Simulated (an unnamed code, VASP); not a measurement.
# Cross-check of TePtS between VASP and the unnamed code

One calculation is typed for both programs; each brings its own data sets. How far apart do they land? The cell is taken from a series of runs on this material, whose earlier steps may have relaxed, scaled, displaced or heated it; both programs get it as it stands.

Program: the unnamed code. Level of theory: plane waves, with VASP 6.6.1 beside it; PBE. Results are calculated unless marked as measured.

**1. The structure**

The cell holds 3 atoms: 1 Pt, 1 S and 1 Te. Its edges and angles: a = 3.811 Å, b = 3.839 Å, c = 30.000 Å, α = 90.0°, β = 90.0°, γ = 119.8°. Vacuum lies along c.

**2. The unnamed code: zone-centre phonons, PBE, pair 1**

The unnamed code runs on its PAW soft_1 files.

Second derivatives magnify differences that forces hide, and they need a tight electronic threshold.

Input file input.yaml:

```yaml
crystal:
  lattice:
    - [3.8106982977, 0.0, 0.0]
    - [-1.9053491489, 3.3331631473, 0.0]
    - [0.0, 0.0, 30.0]
  atoms:
    - { symbol: Pt, position: [-0.0002731461, -0.0005462922, 0.3349163905] }
    - { symbol: S, position: [0.3325467166, 0.6650934333, 0.3742279862] }
    - { symbol: Te, position: [0.6677264295, 0.3354528589, 0.28752229] }
  periodic: [true, true, false]
kpoints:
  mp_grid: { grid: [9, 9, 1] }
hamiltonian:
  xc: pbe
  pseudopotentials: { kind: paw, paw: { folder: soft_1 } }
scf:
  occupations: { method: fixed }
output:
  eigenvalues: true
phonons:
  method: dfpt
```

Launch:

```sh
> dft run input.yaml --threads 4 --pin off --max-ram 16384MiB --backend cpu --events-out ev --progress --plain --runs-dir out
```

Numbers of over 12 decimals in the logs are rounded to 6 here.

Log:

```text
zone centre: on kpoints.mp_grid the ground state, and the responses unless they are solved on pairs of k-points, stand on 25 of the mesh's 81 k-points, reduced under 2 symmetry operations, with k and −k counted as one. Each operation leaves every solved displacement unchanged or reverses it
Engine: dft, aarch64-unknown-linux-gnu
Pseudopotentials: kind: paw
Pseudopotential: Pt, paw, valence charge 18, recommended cutoff 420 eV (normal), soft_1/Pt.paw
Pseudopotential: S, paw, valence charge 6, recommended cutoff 420 eV (normal), soft_1/S.paw
Pseudopotential: Te, paw, valence charge 16, recommended cutoff 420 eV (normal), soft_1/Te.paw
Functional definition: PBE
  parameter kappa = 0.804
  parameter beta = 0.066725
  exchange = pbe_x(kappa = kappa, mu = beta*pi^2/3)
  correlation = pbe_c(beta = beta)
Crystal: 3 atoms, lattice volume = 381.050 Å³
Basis set: ecut = 420 eV, 7457 PW (Γ), exchange–correlation on 54×54×432 points (8 copies of the dense FFT grid, shifted against one another)
Bands: 24, of which v1, the nominal top of the filled ones, is band 20 counted from 1 (19 counted from 0)
Symmetry: 2 space group operations
k-points: 25 of 81 (time reversal used)
Non-local potential: Pt, projectors of the file, l = 0: 3, l = 1: 2, l = 2: 2, l = 3: 1
Non-local potential: S, projectors of the file, l = 0: 2, l = 1: 2, l = 2: 1
Non-local potential: Te, projectors of the file, l = 0: 2, l = 1: 2, l = 2: 2, l = 3: 1
PAW form: soft (Blöchl's): semilocal exchange-correlation on the pseudo side does not see the compensation charge
PAW one-centre angular grid: Pt, 590 points (default); XC on 64 Gauss nodes
PAW one-centre angular grid: S, 110 points (default); XC on 64 Gauss nodes
PAW one-centre angular grid: Te, 590 points (default); XC on 64 Gauss nodes
Initial density: superposition of atomic densities (neutral atoms: chi_scale 0, normalization atom)
Initial wavefunctions: pseudopotential atomic-orbital guess
Functional: x = pbe(κ = 0.804, μ = 0.219515), c = pbe(β = 0.066725)
SCF iter   1: F=—  HF=-20408.654506 eV  |F-HF|=—  |Δ(HF+E_count)|=         —  Δρ=3.19e-2  dr2=5.91e0  ethr=3.10e-3  ⟨swp⟩=8.0  Hψ=3299  notcnv=0  defer=50
preconditioner: auto → none  [insulator: Δε(μ)=1.485 eV  Ē_g=8.318 eV  n_scr=16 (ndim 8)  ℏωp=8.9 eV  f_vac=0.780  ε∞_Penn≈2.2]
SCF iter   2: F=—  HF=-20412.808005 eV  |F-HF|=—  |Δ(HF+E_count)|=    4.15e0  Δρ=4.99e-2  dr2=6.25e1  ethr=3.10e-3  ⟨swp⟩=6.2  Hψ=2076  notcnv=0  defer=49  recentre
SCF iter   3: F=—  HF=-20408.218490 eV  |F-HF|=—  |Δ(HF+E_count)|=    4.59e0  Δρ=1.72e-2  dr2=5.30e0  ethr=3.10e-3  ⟨swp⟩=6.1  Hψ=2107  notcnv=0  defer=50
SCF iter   4: F=—  HF=-20407.693006 eV  |F-HF|=—  |Δ(HF+E_count)|=   5.25e-1  Δρ=1.12e-2  dr2=4.16e-1  ethr=3.10e-3  ⟨swp⟩=4.2  Hψ=1143  notcnv=0  defer=50
SCF iter   5: F=—  HF=-20407.716547 eV  |F-HF|=—  |Δ(HF+E_count)|=   2.35e-2  Δρ=5.69e-3  dr2=8.34e-1  ethr=1.04e-3  ⟨swp⟩=4.4  Hψ=1305  notcnv=0  defer=50
SCF iter   6: F=—  HF=-20407.652281 eV  |F-HF|=—  |Δ(HF+E_count)|=   6.43e-2  Δρ=2.08e-3  dr2=8.92e-2  ethr=1.04e-3  ⟨swp⟩=2.8  Hψ=857  notcnv=0  defer=50
SCF iter   7: F=—  HF=-20407.649619 eV  |F-HF|=—  |Δ(HF+E_count)|=   2.66e-3  Δρ=9.67e-4  dr2=2.62e-2  ethr=2.23e-4  ⟨swp⟩=2.2  Hψ=876  notcnv=0  defer=50
SCF iter   8: F=—  HF=-20407.647724 eV  |F-HF|=—  |Δ(HF+E_count)|=   1.90e-3  Δρ=3.88e-4  dr2=2.90e-3  ethr=6.55e-5  ⟨swp⟩=3.0  Hψ=826  notcnv=0  defer=50
SCF iter   9: F=—  HF=-20407.647714 eV  |F-HF|=—  |Δ(HF+E_count)|=   1.01e-5  Δρ=1.20e-4  dr2=2.46e-4  ethr=7.24e-6  ⟨swp⟩=3.2  Hψ=1129  notcnv=0  defer=50
SCF iter  10: F=—  HF=-20407.647702 eV  |F-HF|=—  |Δ(HF+E_count)|=   1.17e-5  Δρ=4.82e-5  dr2=3.11e-5  ethr=6.14e-7  ⟨swp⟩=2.8  Hψ=1122  notcnv=0  defer=50
SCF iter  11: F=—  HF=-20407.647702 eV  |F-HF|=—  |Δ(HF+E_count)|=   2.61e-7  Δρ=1.93e-5  dr2=2.21e-6  ethr=7.76e-8  ⟨swp⟩=2.9  Hψ=1004  notcnv=0  defer=50
SCF iter  12: F=—  HF=-20407.647808 eV  |F-HF|=—  |Δ(HF+E_count)|=   1.06e-4  Δρ=7.92e-6  dr2=2.17e-6  ethr=5.52e-9  ⟨swp⟩=3.4  Hψ=1354  notcnv=0  defer=49
SCF iter  13: F=—  HF=-20407.647808 eV  |F-HF|=—  |Δ(HF+E_count)|=   1.60e-7  Δρ=4.57e-6  dr2=2.80e-7  ethr=5.42e-9  ⟨swp⟩=2.4  Hψ=835  notcnv=0  defer=49
SCF iter  14: F=—  HF=-20407.647808 eV  |F-HF|=—  |Δ(HF+E_count)|=   3.74e-8  Δρ=1.78e-6  dr2=2.72e-8  ethr=6.99e-10  ⟨swp⟩=2.5  Hψ=880  notcnv=0  defer=49
SCF iter  15: F=—  HF=-20407.647808 eV  |F-HF|=—  |Δ(HF+E_count)|=  3.89e-10  Δρ=5.89e-7  dr2=1.88e-9  ethr=6.79e-11  ⟨swp⟩=3.3  Hψ=1319  notcnv=0  defer=49
SCF iter  16: F=—  HF=-20407.647808 eV  |F-HF|=—  |Δ(HF+E_count)|=  3.57e-10  Δρ=1.48e-7  dr2=1.89e-10  ethr=4.70e-12  ⟨swp⟩=3.1  Hψ=1284  notcnv=0  defer=49
SCF iter  17: F=-20407.647808 eV  HF=-20407.647808 eV  |F-HF|=7.28e-12  |Δ(HF+E_count)|=  4.37e-11  Δρ=6.08e-8  dr2=1.07e-11  ethr=1.00e-12  ⟨swp⟩=24.7  Hψ=6514  notcnv=0
SCF 1 converged in 17 iterations: F = -20407.647808 eV  dr2 = 1.07e-11
  greatest PAW one-centre occupation: 1.000 electrons in one spin orbital (limit 2), on the Pt atom at site 0 (counted from 0), in its partial waves of l = 0
DFPT response loops at Γ: preconditioner auto → none (the input reference at scf.mixing.eps_inf says where Resta's filter doesn't serve); β = 0.50; Broyden in place of MSR1
SCF converged after 17 iterations
Free energy (F): -20407.647808 eV
Harris-Foulkes:  -20407.647808 eV  (|F-HF|=7.28e-12)
Internal energy: -20407.647808 eV  (E = F + TS)
E sigma→0 (E₀):  -20407.647808 eV
Fermi energy:    -5.505694 eV
--- Per-component energies (eV) ---
  E_band       = -1205.059638
  E_kinetic    = 871.673001
  E_local      = -75443.297470  (includes V_loc(G=0)·N_el)
  E_nonlocal   = 303.312589
  E_hartree    = 37120.367265
  E_xc         = -442.421150
  E_vxc        = -454.276424  (∫ρ·V_xc dr)
  E_paw        = -14763.470157  (= ΣΔE_a)
  E_vpaw       = -723.207036  (= ΣTr[D̂ρ^β])
  E_aug_tail   = 0.001191  (compensation charges beyond the density's cutoff)
  E_ewald      = 31946.186924
  E_smearing   = -0.000000  (= −TS)
  E_closure    = -0.000000  (closes the sum)
  Σ components = -20407.647808   (vs F -20407.647808, Δ=0.00e0)
--- Band table (eV; the first three rows and the last of 25) ---
  k-point 0: bands = [... 16 lower, -7.1506, -5.9675, -5.6910, -5.6272, -2.7497 (-2.7497°), -2.7356 (-2.7356°), -1.6416, -0.6078]
  k-point 1: bands = [... 16 lower, -7.3671, -6.1296, -5.6724, -5.6164, -3.5341, -2.9297, -1.3432, -0.3111]
  k-point 2: bands = [... 16 lower, -7.8262, -6.3630, -5.9661, -5.6225, -4.4210, -3.1600, -0.7295, -0.3443]
  k-point 24: bands = [... 16 lower, -7.9914, -7.2722, -7.0775, -5.8930, -4.3748, -3.5979, -0.3203, 0.5294]
  ° read free of the cell's end (the report's vacuum.weakly_bound_levels)
--- Phonons (Γ-DFPT): 9 representative perturbations + reference, on 25 of 81 k-points (Σ response iterations 42) ---
  k mesh reduced under 2 symmetry operations, with k and −k counted as one. Each operation leaves every solved displacement unchanged or reverses it
  ASR residual: 5.617e-5 → 0.000e0 eV/Å²; symmetrization residual: 1.554e-5 eV/Å²
  ASR residual per site (eV/Å²): 8.35e-6 5.62e-5 3.62e-5
  Γ frequencies (cm⁻¹): 0.00 0.00 0.00 166.66 167.11 177.76 234.92 239.45 283.10
  non-analytic LO–TO correction: not included (Born effective charges unavailable; polar crystals: no LO–TO splitting at Γ)
```

Run time: 82 s. Hardware: 4 threads of Arm Neoverse V1, shared host; peak memory 1.3 GiB.

(Continued in part 2 of 3.)

[Lines on the potential files, build, host, timing and source positions are cut from VASP's logs without a mark.]

[Logs are printed without paths, hosts, clocks, repeated set-up lines and the standing remarks that a program may print on its own settings, such as how far it seeks lower states.]

[Hosts, paths, dates, database ids (printed as entryN), source tags and the programs' standing remarks are cut or masked in the printed files.]

[VASP runs that did not converge can be left out without a line of their own.]
